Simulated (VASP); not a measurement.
Consider the following.

```
CELL_PARAMETERS angstrom
     -2.13000     2.13000     2.13000
      2.13000    -2.13000     2.13000
      2.13000     2.13000    -2.13000
ATOMIC_POSITIONS crystal
  Na 0.00000 0.00000 0.00000
```

The numbers are results of MS2 meta-GGA, VASP's PBE PAW potentials (set 64) (plane waves; VASP), not measurements. Numerical set-up: 520 eV cut-off, 11×11×11 Γ-centred mesh, first-order Methfessel-Paxton smearing of 0.10 eV, potentials Na_pv.

Task: The ions, cell shape and volume are relaxed. Give the cell that the relaxation ends in.

Result: 
```
CELL_PARAMETERS angstrom
     -2.12087     2.12087     2.12087
      2.12087    -2.12087     2.12087
      2.12087     2.12087    -2.12087
ATOMIC_POSITIONS crystal
  Na 0.00000 0.00000 0.00000
```
Space group Im-3m (229), at a tolerance of 0.03 Å.

Task: How do energy and volume change from the first to the last step?

Result: The energy (σ→0) changes by -0.4 meV/atom and the volume by -1.3 %, in 3 ionic steps.

The compound is Na in the bcc structure. This run relaxes it. Symmetry was kept, so distortions that lower it aren't found.
